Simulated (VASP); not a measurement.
Consider the following.

```
C
1.0
    0.00000     1.81917     1.81917
    1.81917     0.00000     1.81917
    1.81917     1.81917     0.00000
C
2
Direct
  0.98076   0.01924   0.04672
  0.25000   0.25000   0.25000
```

Computed with PBE GGA, VASP's PBE PAW potentials (set 64) (plane waves; VASP 6.6.1). Run with 520 eV cut-off, 9×9×9 Γ-centred mesh, Gaussian smearing of 0.050 eV, potentials C.

Question: The ions are relaxed. What does this cell relax into?

Answer: 
```
C
1.0
    0.00000     1.81917     1.81917
    1.81917     0.00000     1.81917
    1.81917     1.81917     0.00000
C
2
Direct
  0.99037   0.00961   0.02337
  0.24039   0.25962   0.27335
```
Space group Fd-3m (227), at a tolerance of 0.03 Å.

Question: How much energy does the relaxation gain?

Answer: The energy (σ→0) changes by -137.9 meV/atom, in 9 ionic steps.

The compound is C in the diamond structure. In the starting cell atoms are displaced from their ideal sites. This run relaxes the ions in a fixed cell, which is stretched beyond its PBE equilibrium volume (pressure of -21 GPa at the end).
